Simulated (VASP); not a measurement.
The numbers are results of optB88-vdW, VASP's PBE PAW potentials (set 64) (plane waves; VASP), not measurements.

The input files of a VASP run:

File KPOINTS:
```
k-points along high-symmetry lines
15
Line-mode
Reciprocal
  0.000000   0.000000   0.000000 ! GAMMA
 -0.500000  -0.500000   0.000000 ! X

 -0.500000  -0.500000   0.000000 ! X
 -0.375000  -0.375000   0.250000 ! U

 -0.375000   0.000000   0.375000 ! K
  0.000000   0.000000   0.000000 ! GAMMA

  0.000000   0.000000   0.000000 ! GAMMA
  0.000000   0.000000   0.500000 ! L

  0.000000   0.000000   0.500000 ! L
 -0.500000  -0.250000   0.250000 ! W

 -0.500000  -0.250000   0.250000 ! W
 -0.500000  -0.500000   0.000000 ! X
```

POSCAR:
```
GaAs
1
    0.0000000000     2.8713709669     2.8713709669
    2.8713709669     0.0000000000     2.8713709669
    2.8713709669     2.8713709669     0.0000000000
Ga As
1 1
Direct
  0.0000000000   0.0000000000   0.0000000000
  0.2500000000   0.2500000000   0.2500000000
```

### INCAR
```
! general
SYSTEM   = GaAs
PREC     = Accurate
ENCUT    = 520
LREAL    = F
LASPH    = T
ICHARG   = 11

! electronic loop
EDIFF    = 1E-7
NELM     = 100
ALGO     = Normal
LMAXMIX  = 4

! smearing
ISMEAR   = 0
SIGMA    = 0.05

! functional
GGA      = BO
LUSE_VDW = T
AGGAC    = 0.0
PARAM1   = 0.1833333333
PARAM2   = 0.22

! output
LWAVE    = F
LCHARG   = F
LORBIT   = 11
```

POTCAR, in this order: Ga_d As (PBE.64 set). Program: vasp_std. Read from the step before: CHGCAR.

What VASP printed:

### OSZICAR
```
       N       E                     dE             d eps       ncg     rms          rms(c)
DAV:   1     0.878469815494E+02    0.87847E+02   -0.92808E+03  2356   0.187E+03
DAV:   2     0.500282664200E+01   -0.82844E+02   -0.79675E+02  2530   0.334E+02
DAV:   3    -0.158876261244E+01   -0.65916E+01   -0.64665E+01  2920   0.761E+01
DAV:   4    -0.170069492645E+01   -0.11193E+00   -0.11176E+00  2738   0.111E+01
DAV:   5    -0.170262364271E+01   -0.19287E-02   -0.19284E-02  2825   0.128E+00
DAV:   6    -0.170270177092E+01   -0.78128E-04   -0.78127E-04  3283   0.228E-01
DAV:   7    -0.170270263565E+01   -0.86473E-06   -0.86478E-06  2900   0.179E-02
DAV:   8    -0.170270265584E+01   -0.20190E-07   -0.20388E-07  2111   0.274E-03
   1 F= -.17027027E+01 E0= -.17011077E+01  d E =-.318989E-02
```

### OUTCAR
```
 val. band max:        3.3959791646   @ k =   0.0000   0.0000   0.0000

 cond. band min:       3.8865530044   @ k =   0.0000   0.0000   0.0357



 k-point     1 :       0.0000    0.0000    0.0000
  band No.  band energies     occupation
      1     -11.4962      2.00000
      2     -11.4962      2.00000
      3     -11.4962      2.00000
      4     -11.4290      2.00000
      5     -11.4290      2.00000
      6      -9.0532      2.00000
      7       3.3782      1.62905
      8       3.3782      1.62905
      9       3.3782      1.62903
     10       3.3960      1.30396
     11       7.0795      0.00000
     12       7.0795      0.00000
     13       7.0795      0.00000

 k-point     2 :      -0.0357   -0.0357    0.0000
  band No.  band energies     occupation
      1     -11.4976      2.00000
      2     -11.4957      2.00000
      3     -11.4957      2.00000
      4     -11.4292      2.00000
      5     -11.4288      2.00000
      6      -9.0346      2.00000
      7       2.7716      2.00000
      8       3.3161      1.99192
      9       3.3161      1.99192
     10       3.9990      0.00000
     11       7.0088      0.00000
     12       7.1652      0.00000
     13       7.1652      0.00000

 k-point     3 :      -0.0714   -0.0714    0.0000
  band No.  band energies     occupation
      1     -11.5018      2.00000
      2     -11.4943      2.00000
      3     -11.4943      2.00000
      4     -11.4297      2.00000
      5     -11.4285      2.00000
      6      -8.9790      2.00000
      7       2.1596      2.00000
      8       3.1468      2.00000
      9       3.1468      2.00000
     10       4.5943      0.00000
     11       6.8232      0.00000
     12       7.4054      0.00000
     13       7.4054      0.00000

 k-point     4 :      -0.1071   -0.1071    0.0000
  band No.  band energies     occupation
      1     -11.5084      2.00000
      2     -11.4919      2.00000
      3     -11.4919      2.00000
      4     -11.4307      2.00000
...
```

The density is held fixed in this step, so its total energy and stress have no physical meaning. The lines "val. band max" and "cond. band min" don't give the gap here: at Γ the conduction band (band 10) lies only 0.018 eV above the threefold valence band top (bands 7 to 9), so the smearing partly fills it and VASP counts it as a valence band. The gap at this level is direct, 0.018 eV at Γ, without spin–orbit coupling.

The compound is GaAs in the zinc blende structure. It was relaxed first, which changed the volume by +5 %.
